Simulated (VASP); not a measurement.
ZnF2 (rutile) is relaxed at rising pressure, each step from the one before. Symmetry mostly holds the structure type, and other phases were not tried. The k-mesh is the same at every pressure.

Here is the system:

```
CELL_PARAMETERS angstrom
      4.79821     0.00000     0.00000
      0.00000     4.79821     0.00000
      0.00000     0.00000     3.18390
ATOMIC_POSITIONS crystal
  Zn 0.00000 0.00000 0.00000
  Zn 0.50000 0.50000 0.50000
  F  0.30420 0.30420 0.00000
  F  0.80420 0.19580 0.50000
  F  0.19580 0.80420 0.50000
  F  0.69580 0.69580 0.00000
```

Calculation: PBE GGA, VASP's PBE PAW potentials (set 64) (plane waves; VASP 6.6.1). Settings: 620 eV cut-off, 5×5×7 Γ-centred mesh, Gaussian smearing of 0.050 eV, potentials Zn F.

```tsv
P (GPa)	V (Å³/atom)	H − H(0) (eV/atom)	space group	gap on the mesh (eV)	k-mesh
0	12.22	0.000	P4_2/mnm	3.44	5×5×7
5	…	…	P4_2/mnm	3.46	5×5×7
10	…	…	P4_2/mnm	3.50	5×5×7
20	10.59	1.416	P4_2/mnm	3.58	5×5×7
30	10.09	2.063	P4_2/mnm	3.66	5×5×7
45	9.50	2.981	P4_2/mnm	3.78	5×5×7
```

Problem. What belongs in the gaps?

Solution. 
- 5, V (Å³/atom): 11.69
- 5, H − H(0) (eV/atom): 0.374
- 10, V (Å³/atom): 11.25
- 10, H − H(0) (eV/atom): 0.733

The compound is ZnF2 in the rutile structure.
